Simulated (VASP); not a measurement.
# SbP in VASP: notebook, part 2 of 2

VASP 6.6.1.

## 4. Single point, PBE

The input, INCAR:

```
ALGO     = Normal         # electronic algorithm
EDIFF    = 1E-6           # SCF threshold, eV
ENCUT    = 520            # plane-wave cutoff, eV
GGA      = PE             # functional
ISIF     = 2              # what is computed and relaxed
ISMEAR   = -1             # smearing method
LASPH    = True           # aspherical terms in the spheres
LCHARG   = False          # write CHGCAR
LREAL    = False          # projectors in reciprocal space
LWAVE    = False          # write WAVECAR
NBANDS   = 18             # bands
NELM     = 100            # most SCF steps
PREC     = Accurate       # precision mode
SIGMA    = 0.05           # smearing width, eV
```

The input, KPOINTS:

```
k-points
0
Gamma
  4 4 1
```

The input, POSCAR:

```
SbP
1.0
    4.1263010000      0.0000000000      0.0000000000
   -1.8323910000      3.4283630000      0.0000000000
    0.0000000000      0.0000000000     18.4832310000
P Sb
2 2
Direct
    0.8635269228      0.2794741980      0.1460366967
    0.5594694818      0.6191928918      0.2937334928
    0.3693076162      0.6201860771      0.0439982057
    0.1150872917      0.9238496624      0.2222977141
```

Potentials or basis: VASP PAW PBE potentials, release 64 (P, Sb).

Launch:

```
> cat potpaw_PBE.64/P/POTCAR potpaw_PBE.64/Sb/POTCAR > POTCAR
> mpirun -np 1 vasp_std > vasp.out
```

OUTCAR:

```text
EDIFF = 1E-6
   ENCUT = 520
   GGA = PE
   ISIF = 2
   ISMEAR = -1
   LASPH = True
   LREAL = False
   NELM = 100
   PREC = Accurate

 ion  position               nearest neighbor table
   1  0.864  0.279  0.146-   4 2.52   4 2.62   3 2.66   3 3.06   4 3.07
   2  0.559  0.619  0.294-   4 2.42   4 2.78   4 2.92
   3  0.369  0.620  0.044-   1 2.66   1 3.06
   4  0.115  0.924  0.222-   2 2.42   1 2.52   1 2.62   2 2.78   2 2.92   1 3.07

  Warning from LATTYP: Monoclinic adjustment (A1->A3, A2->A1, A3->A2)!
  Warning from LATTYP: Got some problem with cell dimensions!
  Tried to take original basis but could not verify dimensions!
  LATTYP: Found a simple monoclinic cell.
 ALAT       =     3.8873293707
 B/A-ratio  =     4.7547375684
 C/A-ratio  =     1.0611420351
 COS(beta)  =    -0.4708579396

  Lattice vectors:

 A1 = (  -1.8323910000,   3.4283630000,   0.0000000000)
 A2 = (   0.0000000000,   0.0000000000, -18.4832310000)
 A3 = (  -2.2939100000,  -3.4283630000,   0.0000000000)

Analysis of symmetry for initial positions (statically):
[... 163 lines left out ...]
 E-fermi :  -0.6356     XC(G=0):  -4.4148

 val. band max:       -0.7393425266   @ k =   0.2500   0.0000   0.0000
 cond. band min:      -0.5998471127   @ k =   0.0000   0.0000   0.0000
 fundamental gap:      0.1394954138
 Fermi energy:        -0.6356091433

 k-point     1 :       0.0000    0.0000    0.0000
  band No.  band energies     occupation
      1     -14.0893      2.00000
      2     -11.5283      2.00000
      3      -9.0974      2.00000
      4      -5.5948      2.00000
      5      -3.0837      2.00000
      6      -2.8954      2.00000
[... 187 lines left out ...]
      5      -5.7139      2.00000
      6      -4.5222      2.00000
[... 10 lines left out ...]
     17       4.8751      0.00000
     18       6.2267      0.00000

------------------------ aborting loop because EDIFF is reached ----------------------------------------

  FORCE on cell =-STRESS in cart. coord.  units (eV):
  Direction    XX          YY          ZZ          XY          YZ          ZX
  --------------------------------------------------------------------------------------
  -------------------------------------------------------------------------------------
  Total       -1.2990274     -1.9439005      1.2652269     -1.6098848     -0.7869315     -2.2747406
  in kB       -7.9598208    -11.9112960      7.7527076     -9.8646071     -4.8219412    -13.9385266
  external PRESSURE =      -4.0394698 kB  Pullay stress =       0.0000000 kB

 VOLUME and BASIS-vectors are now :
 -----------------------------------------------------------------------------
  energy-cutoff  :      520.00
  volume of cell :      261.47
      direct lattice vectors                 reciprocal lattice vectors
     4.126301000  0.000000000  0.000000000     0.242347807  0.129530024  0.000000000
    -1.832391000  3.428363000  0.000000000     0.000000000  0.291684399  0.000000000
     0.000000000  0.000000000 18.483231000     0.000000000  0.000000000  0.054103095

 POSITION                                       TOTAL-FORCE (eV/Angst)
 -----------------------------------------------------------------------------------
      3.05107      0.95814      2.69923        -0.596369     -0.029886     -2.929074
      1.17394      2.12282      5.42914        -1.537944     -0.585076      0.831513
      0.38745      2.12622      0.81323         0.329069      0.017129      1.196804
     -1.21797      3.16729      4.10878         1.805244      0.597833      0.900758
 -----------------------------------------------------------------------------------
    total drift:                               -0.000244     -0.000103     -0.000171

  FREE ENERGIE OF THE ION-ELECTRON SYSTEM (eV)
  ---------------------------------------------------
  free  energy   TOTEN  =       -16.8674109282 eV

  energy  without entropy=      -16.8536637977  energy(sigma->0) =      -16.86053736
```

OSZICAR:

```text
N       E                     dE             d eps       ncg     rms          rms(c)
DAV:   1     0.111558307437E+03    0.11156E+03   -0.62395E+03   360   0.794E+02
DAV:   2    -0.490942756075E+01   -0.11647E+03   -0.11174E+03   496   0.147E+02
DAV:   3    -0.170937959567E+02   -0.12184E+02   -0.11970E+02   472   0.500E+01
[... 15 lines left out ...]
DAV:  19    -0.168674006186E+02   -0.20198E-04   -0.10295E-06   404   0.312E-03    0.162E-03
DAV:  20    -0.168674064084E+02   -0.57897E-05   -0.13625E-07   404   0.131E-03    0.113E-03
DAV:  21    -0.168674092496E+02   -0.28413E-05   -0.85540E-08   396   0.755E-04    0.563E-04
DAV:  22    -0.168674106154E+02   -0.13657E-05   -0.39840E-08   344   0.586E-04    0.258E-04
DAV:  23    -0.168674109282E+02   -0.31282E-06   -0.10619E-08   388   0.297E-04
   1 F= -.16867411E+02 E0= -.16860537E+02  d E =-.137471E-01
```

stdout:

```text
POSCAR found type information on POSCAR P Sb
 POSCAR found :  2 types and       4 ions
 scaLAPACK will be used
 LDA part: xc-table for (Slater+PW92), standard interpolation
 POSCAR, INCAR and KPOINTS ok, starting setup
 FFT: planning ... GRIDC
 FFT: planning ... GRID_SOFT
 FFT: planning ... GRID
 WAVECAR not read
 entering main loop
```

It took 77 s on 1 thread of Intel Xeon Platinum 8375C at 2.90GHz (Ice Lake), shared host; peak memory 0.33 GiB.

Results:

```yaml
Free_energy: -16.8674 eV
Largest_force: 2.989 eV/Å
Band_gap_on_the_k_mesh: none (metal or under the smearing width)
```

Forces on the atoms (eV/Å):
```
P   -0.596 -0.030 -2.929
P   -1.538 -0.585  0.832
Sb   0.329  0.017  1.197
Sb   1.805  0.598  0.901
```

Levels at points of the mesh, in eV from the Fermi level:
| k point | band 7 | band 8 | band 9 | band 10 | band 11 | band 12 | band 13 | band 14 |
| --- | --- | --- | --- | --- | --- | --- | --- | --- |
| (0.00, 0.00, 0.00) | -1.83 | -1.23 | -0.11 | 0.04 | 0.52 | 1.75 | 2.00 | 2.10 |
| (0.50, 0.00, 0.00) | -3.43 | -1.41 | -1.14 | -0.45 | 0.72 | 1.74 | 2.71 | 3.31 |
| (0.00, 0.50, 0.00) | -3.06 | -1.70 | -1.52 | -0.87 | -0.22 | 1.50 | 2.28 | 3.50 |
| (0.50, 0.50, 0.00) | -2.49 | -2.17 | -1.68 | -0.99 | 0.14 | 0.71 | 1.96 | 3.48 |

Caveat: the k mesh is coarse (spacing up to 0.46 Å⁻¹), so the values aren't converged.

## 5. Molecular dynamics, PBE

The input, INCAR:

```
PREC = Accurate ; ENCUT = 520
EDIFF = 1E-5 ; ISMEAR = -1
SIGMA = 0.05 ; LREAL = False
LASPH = True ; NELM = 60
ALGO = Normal ; ISIF = 2
LWAVE = False ; LCHARG = False
GGA = PE ; NBANDS = 18
IBRION = 0 ; NSW = 20
POTIM = 0.5 ; TEBEG = 1200.0
TEEND = 1200.0 ; ISYM = 0
NELMIN = 4 ; RANDOM_SEED = 873206 0 0
MDALGO = 1 ; ANDERSEN_PROB = 0.0
```

The input, KPOINTS:

```
regular mesh
0
Gamma
  4 4 1
```

The input, POSCAR:

```
SbP
1.0
    4.1263010000      0.0000000000      0.0000000000
   -1.8323910000      3.4283630000      0.0000000000
    0.0000000000      0.0000000000     18.4832310000
P Sb
2 2
Direct
    0.8389750000      0.2548690000      0.1480070000
    0.5833170000      0.6081540000      0.2932330000
    0.3642150000      0.6242170000      0.0431010000
    0.1203590000      0.9288860000      0.2228210000
```

Launch:

```
> cat potpaw_PBE.64/P/POTCAR potpaw_PBE.64/Sb/POTCAR > POTCAR
> mpirun -np 1 vasp_std > vasp.out
```

It took 5.3 min on 1 thread of Intel Xeon Platinum 8375C at 2.90GHz (Ice Lake), shared host; peak memory 0.45 GiB.

The path:
| step | potential energy change (eV) | largest force (eV/Å) | pressure (GPa) | volume (Å³) | temperature (K) |
| --- | --- | --- | --- | --- | --- |
| 1 | 0.0000 | 3.1550 | -0.20 | 261.47 | 1207 |
| 2 | -0.0062 | 3.1565 | -0.19 | 261.47 | 1222 |
| 3 | -0.0138 | 3.1564 | -0.19 | 261.47 | 1242 |
| 4 | -0.0227 | 3.1545 | -0.19 | 261.47 | 1265 |
| 5 | -0.0330 | 3.1505 | -0.19 | 261.47 | 1292 |
| 6 | -0.0446 | 3.1448 | -0.20 | 261.47 | 1322 |
| 7 | -0.0575 | 3.1371 | -0.21 | 261.47 | 1355 |
| 8 | -0.0717 | 3.1278 | -0.21 | 261.47 | 1391 |
| 9 | -0.0871 | 3.1164 | -0.23 | 261.47 | 1431 |
| 10 | -0.1036 | 3.1034 | -0.24 | 261.47 | 1474 |
| 11 | -0.1212 | 3.0887 | -0.25 | 261.47 | 1519 |
| 12 | -0.1399 | 3.0722 | -0.27 | 261.47 | 1567 |
| 13 | -0.1596 | 3.0540 | -0.28 | 261.47 | 1618 |
| 14 | -0.1803 | 3.0342 | -0.30 | 261.47 | 1672 |
| 15 | -0.2019 | 3.0127 | -0.32 | 261.47 | 1727 |
| 16 | -0.2243 | 2.9896 | -0.34 | 261.47 | 1785 |
| 17 | -0.2475 | 2.9649 | -0.36 | 261.47 | 1845 |
| 18 | -0.2714 | 2.9387 | -0.38 | 261.47 | 1906 |
| 19 | -0.2959 | 2.9109 | -0.41 | 261.47 | 1970 |
| 20 | -0.3210 | 2.8815 | -0.43 | 261.47 | 2034 |

Caveat: the k mesh is coarse (spacing up to 0.46 Å⁻¹), so the values aren't converged.
